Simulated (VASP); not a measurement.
Data:

```yaml
crystal:
  lattice:
    - [0.00000, 2.91323, 2.91323]
    - [2.91323, 0.00000, 2.91323]
    - [2.91323, 2.91323, 0.00000]
  atoms:
    - { symbol: Cd, position: [0.00000, 0.00000, 0.00000] }
    - { symbol: S, position: [0.25000, 0.25000, 0.25000] }
```

Calculation: PBEsol GGA, VASP's PBE PAW potentials (set 64) (plane waves; VASP). Run with 480 eV cut-off, 10×10×10 Γ-centred mesh, Gaussian smearing of 0.050 eV, potentials Cd S.

Stress in GPa, positive for a compressed cell; the cube axes lie along x, y and z, and the ions stay on their sites.

```json
[
 {"strain": "none", "σxx": "0.30", "σyy": "0.30", "σzz": "0.30"},
 {"strain": "εxx = +0.5 %, εyy = +0.5 %", "σxx": "-0.35", "σyy": "-0.35", "σzz": "-0.25"},
 {"strain": "εxx = -0.5 %, εyy = -0.5 %", "σxx": "0.98", "σyy": "0.98", "σzz": "0.88"},
 {"strain": "εxx = +1.0 %, εyy = +1.0 %", "σxx": "-0.96", "σyy": "-0.96", "σzz": "-0.77"},
 {"strain": "εxx = -1.0 %, εyy = -1.0 %", "σxx": "1.68", "σyy": "1.68", "σzz": "1.50"},
 {"strain": "εxx = +1.5 %, εyy = +1.5 %", "σxx": "-1.55", "σyy": "-1.55", "σzz": "-1.25"},
 {"strain": "εxx = -1.5 %, εyy = -1.5 %", "σxx": "2.42", "σyy": "2.42", "σzz": "2.16"},
 {"strain": "εxx = +2.0 %, εyy = +2.0 %", "σxx": "-2.11", "σyy": "-2.11", "σzz": "-1.71"},
 {"strain": "εxx = -2.0 %, εyy = -2.0 %", "σxx": "3.19", "σyy": "3.19", "σzz": "2.85"}
]
```

Fit C11 and C12 to these rows, and predict the stress for εxx = -3.0 %, εyy = -3.0 %.

Least squares on Δσ_i = −C11 ε_i − C12 (ε_j + ε_k) over all components shown gives C11 = 76 GPa and C12 = 57 GPa, and so σxx, σyy, σzz = 4.27, 4.27, 3.71 GPa. The run gave 4.83, 4.83, 4.36 GPa; the difference holds the non-linear terms and numerical noise.

Left out are shears, moved atoms, failed runs and, from the fit, strains over 2.0 %.

The compound is CdS in the zinc blende structure, a metastable form; wurtzite is the usual one.
